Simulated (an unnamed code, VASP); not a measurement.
# TeMoS in two plane-wave programs, part 3 of 3

Wanted: the spread between two codes on one cell, functional and k mesh. The cell is taken from a series of runs on this material, whose earlier steps may have relaxed, scaled, displaced or heated it; both programs get it as it stands.

VASP 6.6.1 and the unnamed code.

So far: The starting structure; the unnamed code: zone-centre phonons, PBEsol, pair 1; VASP: zone-centre phonons, PBEsol, pair 1; Side by side.

### 5. VASP: zone-centre phonons, PBEsol, pair 2

Level of this step: PBEsol, no spin polarisation; plane waves and PAW (Mo_sv, S, Te) (VASP).

Second derivatives magnify differences that forces hide, and they need a tight electronic threshold.

The input, INCAR:

```
SYSTEM = TeMoS
PREC = Accurate
ENCUT = 500
EDIFF = 1E-08
NELM = 120
ISMEAR = 0
SIGMA = 0.01
LREAL = .FALSE.
ALGO = Normal
GGA = PS
NBANDS = 19
LASPH = .TRUE.
LORBIT = 11
LWAVE = .FALSE.
LCHARG = .FALSE.
ISIF = 2
IBRION = 8
GGA_COMPAT = .FALSE.
EFERMI = MIDGAP
NELMDL = -8
KPAR = 2
```

The input, POSCAR:

```
TeMoS
1.0
    3.3143230745      0.0000000000      0.0000000000
   -1.6571615372      2.9563966182      0.0000000000
    0.0000000000      0.0000000000     30.4000000000
Mo S Te
1 1 1
Direct
    0.3346568651      0.6693137301      0.3325144211
    0.6659291060      0.3318582118      0.3802545998
    0.6660806958      0.3321613914      0.2707836109
```

The input, KPOINTS:

```
Automatic mesh
0
Gamma
9 9 1
0 0 0
```

Potentials, in the order of the species: Mo_sv, S and Te (PBE family, release 64).

Command:

```sh
> mpirun -np 2 vasp_std
```

Numbers of over 12 decimals in the logs are rounded to 6 here.

Output:

```text
[banner, memory and clock lines left out]
running    2 mpi-ranks, on    1 nodes
[...]
[... a notice as in an earlier step ...]

 LDA part: xc-table for (Slater+PW92), standard interpolation
 POSCAR, INCAR and KPOINTS ok, starting setup
[...]
entering main loop
       N       E                     dE             d eps       ncg     rms          rms(c)
DAV:   1     0.136144312903E+03    0.13614E+03   -0.12211E+04  1350   0.974E+02
DAV:   2    -0.958296769530E+01   -0.14573E+03   -0.14291E+03  1309   0.199E+02
DAV:   3    -0.223073317776E+02   -0.12724E+02   -0.12657E+02  1368   0.529E+01
DAV:   4    -0.225132430002E+02   -0.20591E+00   -0.20537E+00  1422   0.723E+00
[...]
DAV:  30    -0.212964347553E+02   -0.10331E-06    0.18620E-10   824   0.697E-05    0.785E-05
DAV:  31    -0.212964347891E+02   -0.33710E-07    0.65403E-10   703   0.543E-05    0.333E-05
DAV:  32    -0.212964347969E+02   -0.78476E-08    0.81335E-10   629   0.277E-05
   1 F= -.21296435E+02 E0= -.21296435E+02  d E =0.000000E+00
[...]
RMM:  10    -0.352705007410E-01    0.41994E-07    0.23788E-09  1788   0.620E-05    0.143E-05
RMM:  11    -0.352704887951E-01    0.11946E-07    0.17303E-09  1714   0.182E-05    0.574E-06
RMM:  12    -0.352704808667E-01    0.79283E-08   -0.41911E-10  1666   0.101E-05    0.208E-06
 first order change of Fermi-energy  -0.41832E-01
 force on displaced ion       3 direction 2 :  -0.000  -6.669  -0.284
 Linear response progress:
  Degree of freedom:   9/  9
       N       E                     dE             d eps       ncg     rms          rms(c)
RMM:   1    -0.961626510393E-01   -0.96163E-01    0.43622E-03  2368   0.106E+00
RMM:   2    -0.909907895445E-01    0.51719E-02   -0.55637E-03  1632   0.332E-01    0.195E-01
RMM:   3    -0.908956962260E-01    0.95093E-04   -0.81156E-04  1488   0.155E-01    0.182E-01
RMM:   4    -0.908629963152E-01    0.32700E-04   -0.10602E-04  1518   0.619E-02    0.124E-01
[...]
RMM:  16    -0.909121515508E-01   -0.39425E-08   -0.11306E-07  1817   0.101E-04    0.431E-05
RMM:  17    -0.909121633204E-01   -0.11770E-07   -0.10923E-07  1719   0.324E-05    0.186E-05
RMM:  18    -0.909121655428E-01   -0.22223E-08   -0.65150E-08  1777   0.474E-05    0.118E-05
 first order change of Fermi-energy  -0.11003E+01
 force on displaced ion       3 direction 3 :  -0.000  -0.285 -12.937
 Linear response finished
```

From OUTCAR (step 5):

```text
  Total       -0.3799968     -1.8719764      0.0446634     -0.0000000      0.0018727      0.0000000
  in kB       -2.0438990    -10.0688489      0.2402324     -0.0000000      0.0100726      0.0000000
  external PRESSURE =      -3.9575051 kB  Pullay stress =       0.0000000 kB

 POSITION                                       TOTAL-FORCE (eV/Angst)
 -----------------------------------------------------------------------------------
      0.00000      1.97876     10.10844         0.000000      0.000168      0.027361
      1.65716      0.98110     11.55974         0.000000      0.000536      0.003803
      1.65716      0.98200      8.23182        -0.000000     -0.000704     -0.031164
 -----------------------------------------------------------------------------------
    total drift:                                0.000014     -0.000144     -0.000041

[... 1 part as in an earlier step ...]

[... 1 further part left out ...]
```

### 6. The unnamed code: zone-centre phonons, PBEsol, pair 2

The same cell, functional and mesh now go to the unnamed code, which takes its cutoff from its data sets.

The cell is taken from a series of runs on this material, whose earlier steps may have relaxed, scaled, displaced or heated it; both programs get it as it stands.

The input, input.yaml:

```yaml
crystal:
  lattice:
    - [3.3143230745, 0.0, 0.0]
    - [-1.6571615372, 2.9563966182, 0.0]
    - [0.0, 0.0, 30.4]
  atoms:
    - { symbol: Mo, position: [0.3346568651, 0.6693137301, 0.3325144211] }
    - { symbol: S, position: [0.6659291059, 0.3318582118, 0.3802545998] }
    - { symbol: Te, position: [0.6660806957, 0.3321613914, 0.2707836109] }
  periodic: [true, true, false]
kpoints:
  mp_grid: { grid: [9, 9, 1] }
hamiltonian:
  xc: pbesol
  pseudopotentials: { kind: paw, paw: { folder: soft_1 }, xc_functional: pbe }
scf:
  occupations: { method: fixed }
output:
  eigenvalues: true
phonons:
  method: dfpt
```

Command:

```sh
> dft run input.yaml --threads 4 --pin off --max-ram 16384MiB --backend cpu --events-out ev --progress --plain --runs-dir out
```

Output:

```text
[...]
Crystal: 3 atoms, lattice volume = 297.873 Å³
Basis set: ecut = 420 eV, 5857 PW (Γ), exchange–correlation on 48×48×432 points (8 copies of the dense FFT grid, shifted against one another)
Bands: 22, of which v1, the nominal top of the filled ones, is band 18 counted from 1 (17 counted from 0)
Symmetry: 2 space group operations
k-points: 25 of 81 (time reversal used)
[...]
k-point 2: bands = [... 14 lower, -7.8438, -6.9992, -6.4015, -5.7362, -3.7907, -2.8174, -2.7177, -1.6659]
  k-point 24: bands = [... 14 lower, -8.5067, -7.7728, -6.8219, -5.9209, -3.9902, -3.2816, -2.6992, -1.5255]
  ° read free of the cell's end (the report's vacuum.weakly_bound_levels)
[...]
ASR residual: 5.224e-5 → 0.000e0 eV/Å²; symmetrization residual: 1.673e-5 eV/Å²
  ASR residual per site (eV/Å²): 5.22e-5 2.95e-5 5.01e-5
  Γ frequencies (cm⁻¹): 0.00 0.00 0.00 160.81 162.33 231.88 326.29 333.20 409.44
[...]
[key lines of the parts left out:]
SCF converged after 15 iterations
Free energy (F): -12685.604932 eV
Fermi energy:    -5.124443 eV
```

The job ended after 25 s (4 threads of Intel Xeon 6975P-C (Granite Rapids), shared host; peak memory 1.1 GiB).

### 7. Comparison

What differs besides the data sets and the points named for the pairs above, as far as they apply: the data sets hold 36 valence electrons in the unnamed code (on its PAW soft_1 files) and 26 in VASP. Total energies have different zeros and are not compared.

The two programs side by side:

```
             quantity  unnamed  VASP  difference
optical mode 1 (cm⁻¹)   160.8  161.0     -0.11 %
optical mode 2 (cm⁻¹)   162.3  162.4     -0.06 %
optical mode 3 (cm⁻¹)   231.9  232.8     -0.41 %
optical mode 4 (cm⁻¹)   326.3  326.1     +0.04 %
optical mode 5 (cm⁻¹)   333.2  333.0     +0.07 %
optical mode 6 (cm⁻¹)   409.4  409.7     -0.07 %
```

Modes are paired by rising frequency, not by their patterns, so a pair may set unlike modes beside each other; they are those without the splitting of longitudinal modes. Where the cell holds vacuum, a pressure given here is an average over it and none of the material.

### 8. VASP: zone-centre phonons, PBEsol, pair 3

Second derivatives magnify differences that forces hide, and they need a tight electronic threshold.

INCAR is that of step 5.

The input, POSCAR:

```
TeMoS
1.0
    3.3806095359      0.0000000000      0.0000000000
   -1.6903047680      2.9276937384      0.0000000000
    0.0000000000      0.0000000000     30.4000000000
Mo S Te
1 1 1
Direct
    0.3333333333      0.6666666667      0.3324958878
    0.6666666666      0.3333333334      0.3800716264
    0.6666666666      0.3333333334      0.2709851175
```

KPOINTS is that of step 5.

Command:

```sh
> mpirun -np 2 vasp_std
```

Output:

```text
[... set-up lines as in an earlier step ...]
 entering main loop
       N       E                     dE             d eps       ncg     rms          rms(c)
DAV:   1     0.135545447216E+03    0.13555E+03   -0.12088E+04   648   0.967E+02
DAV:   2    -0.106440783595E+02   -0.14619E+03   -0.14349E+03   659   0.196E+02
DAV:   3    -0.223312657924E+02   -0.11687E+02   -0.11617E+02   642   0.515E+01
DAV:   4    -0.225215206652E+02   -0.19025E+00   -0.18989E+00   692   0.695E+00
[...]
DAV:  30    -0.212936188857E+02   -0.11428E-06    0.17295E-09   387   0.751E-05    0.667E-05
DAV:  31    -0.212936189129E+02   -0.27197E-07    0.24297E-09   336   0.524E-05    0.317E-05
DAV:  32    -0.212936189198E+02   -0.69526E-08    0.25159E-09   287   0.250E-05
   1 F= -.21293619E+02 E0= -.21293619E+02  d E =0.000000E+00
 Linear response reoptimize wavefunctions to high precision
DAV:   1    -0.212936189221E+02   -0.22405E-08    0.25618E-09   346   0.129E-05
DAV:   2    -0.212936189221E+02    0.18190E-11    0.25502E-09   297   0.467E-06
[...]
RMM:   8    -0.351238204639E-01    0.61957E-06    0.51550E-08  2910   0.252E-04    0.616E-05
RMM:   9    -0.351239153082E-01   -0.94844E-07   -0.84103E-08  2962   0.824E-05    0.240E-05
RMM:  10    -0.351239110904E-01    0.42178E-08    0.67249E-09  2850   0.274E-05    0.192E-05
 first order change of Fermi-energy   0.10880E-03
 force on displaced ion       3 direction 1 :  -6.712  -0.000  -0.001
 Linear response progress:
  Degree of freedom:   6/  6
       N       E                     dE             d eps       ncg     rms          rms(c)
RMM:   1    -0.955958017662E-01   -0.95596E-01    0.47060E-03  1120   0.105E+00
RMM:   2    -0.904861472934E-01    0.51097E-02   -0.55849E-03   775   0.329E-01    0.193E-01
RMM:   3    -0.903819188903E-01    0.10423E-03   -0.80448E-04   708   0.154E-01    0.180E-01
RMM:   4    -0.903458629992E-01    0.36056E-04   -0.96643E-05   720   0.607E-02    0.123E-01
[...]
RMM:  15    -0.903934399752E-01   -0.18228E-07   -0.13472E-07   838   0.819E-05    0.238E-05
RMM:  16    -0.903934573526E-01   -0.17377E-07   -0.12871E-07   838   0.999E-05    0.338E-05
RMM:  17    -0.903934621230E-01   -0.47704E-08   -0.82501E-08   818   0.429E-05    0.940E-06
 first order change of Fermi-energy  -0.11139E+01
 force on displaced ion       3 direction 3 :   0.000  -0.000 -12.940
 Linear response finished
```

OUTCAR, selected parts (step 8):

```text
  Total       -1.5548938     -1.5548938      0.0448662      0.0000000      0.0000000     -0.0000000
  in kB       -8.2797470     -8.2797470      0.2389109      0.0000000      0.0000000     -0.0000000
  external PRESSURE =      -5.4401943 kB  Pullay stress =       0.0000000 kB

 POSITION                                       TOTAL-FORCE (eV/Angst)
 -----------------------------------------------------------------------------------
     -0.00000      1.95180     10.10787        -0.000000     -0.000000      0.027151
      1.69030      0.97590     11.55418         0.000000      0.000000      0.004050
      1.69030      0.97590      8.23795         0.000000      0.000000     -0.031201
 -----------------------------------------------------------------------------------
    total drift:                                0.000001     -0.000000     -0.000105

[... 2 further parts left out ...]
```

### 9. The unnamed code: zone-centre phonons, PBEsol, pair 3

The same cell, functional and mesh now go to the unnamed code, which takes its cutoff from its data sets.

The cell is taken from a series of runs on this material, whose earlier steps may have relaxed, scaled, displaced or heated it; both programs get it as it stands.

input.yaml, the sections that differ from step 6:

```yaml
crystal:
  lattice:
    - [3.3806095359, 0.0, 0.0]
    - [-1.690304768, 2.9276937384, 0.0]
    - [0.0, 0.0, 30.4]
  atoms:
    - { symbol: Mo, position: [0.3333333333, 0.6666666667, 0.3324958878] }
    - { symbol: S, position: [0.6666666667, 0.3333333333, 0.3800716264] }
    - { symbol: Te, position: [0.6666666667, 0.3333333333, 0.2709851175] }
  periodic: [true, true, false]
# kpoints, hamiltonian, scf, output, phonons: as in step 6
```

Command:

```sh
> dft run input.yaml --threads 4 --pin off --max-ram 16384MiB --backend cpu --events-out ev --progress --plain --runs-dir out
```

Output:

```text
[...]
Crystal: 3 atoms, lattice volume = 300.881 Å³
Basis set: ecut = 420 eV, 5921 PW (Γ), exchange–correlation on 48×48×432 points (8 copies of the dense FFT grid, shifted against one another)
Bands: 22, of which v1, the nominal top of the filled ones, is band 18 counted from 1 (17 counted from 0)
Symmetry: 6 space group operations
k-points: 25 of 81 (irreducible under 2 space group operations, time reversal used)
[...]
k-point 2: bands = [... 14 lower, -8.0074, -6.9226, -6.6082, -5.6907, -3.7361, -3.0098, -2.7498, -1.8260]
  k-point 24: bands = [... 14 lower, -8.4628, -7.8594, -6.8387, -5.8963, -3.9676, -3.5067, -2.6701, -1.6231]
[...]
ASR residual: 3.526e-5 → 0.000e0 eV/Å²; symmetrization residual: 4.176e-5 eV/Å²
  ASR residual per site (eV/Å²): 2.20e-5 3.18e-5 3.53e-5
  Γ frequencies (cm⁻¹): 0.00 0.00 0.00 161.45 161.45 231.90 327.52 327.52 406.75
[...]
[key lines of the parts left out:]
SCF converged after 15 iterations
Free energy (F): -12685.601911 eV
Fermi energy:    -5.100110 eV
```

It took 20 s on 4 threads of Intel Xeon 6975P-C (Granite Rapids), shared host; peak memory 1.1 GiB.

### 10. Differences

What differs besides the data sets and the points named for the pairs above, as far as they apply: the data sets hold 36 valence electrons in the unnamed code (on its PAW soft_1 files) and 26 in VASP. Total energies have different zeros and are not compared.

The two programs side by side:

```
                  quantity  unnamed  VASP  difference
optical mode 1 to 2 (cm⁻¹)   161.4  161.6     -0.08 %
     optical mode 3 (cm⁻¹)   231.9  232.9     -0.41 %
optical mode 4 to 5 (cm⁻¹)   327.5  327.3     +0.07 %
     optical mode 6 (cm⁻¹)   406.8  407.0     -0.07 %
```

Modes are paired by rising frequency, not by their patterns, so a pair may set unlike modes beside each other; they are those without the splitting of longitudinal modes. Where the cell holds vacuum, a pressure given here is an average over it and none of the material.

### 11. Summary of results

```
r.m.s. difference of the optical zone-centre modes, each program's sorted by frequency (zone-centre phonons, PBEsol, pair 1) : 0.43 cm⁻¹
r.m.s. difference of the optical zone-centre modes, each program's sorted by frequency (zone-centre phonons, PBEsol, pair 2) : 0.44 cm⁻¹
r.m.s. difference of the optical zone-centre modes, each program's sorted by frequency (zone-centre phonons, PBEsol, pair 3) : 0.44 cm⁻¹
```

What this shows: The r.m.s. difference of the optical zone-centre modes, each program's sorted by frequency is 0.43 cm⁻¹ (zone-centre phonons, PBEsol, pair 1). The data sets hold unlike numbers of valence electrons (36 in the unnamed code and 26 in VASP), so part of the differences may come from the potentials. How closely two codes agree says nothing of how well the functional describes the real material.

[Lines on the potential files, build, host, timing and source positions are cut from VASP's logs without a mark.]

[Logs are printed without paths, hosts, clocks, repeated set-up lines and the standing remarks that a program may print on its own settings, such as how far it seeks lower states.]

[Hosts, paths, dates, database ids (printed as entryN), source tags and the programs' standing remarks are cut or masked in the printed files.]

[VASP runs that did not converge can be left out without a line of their own.]
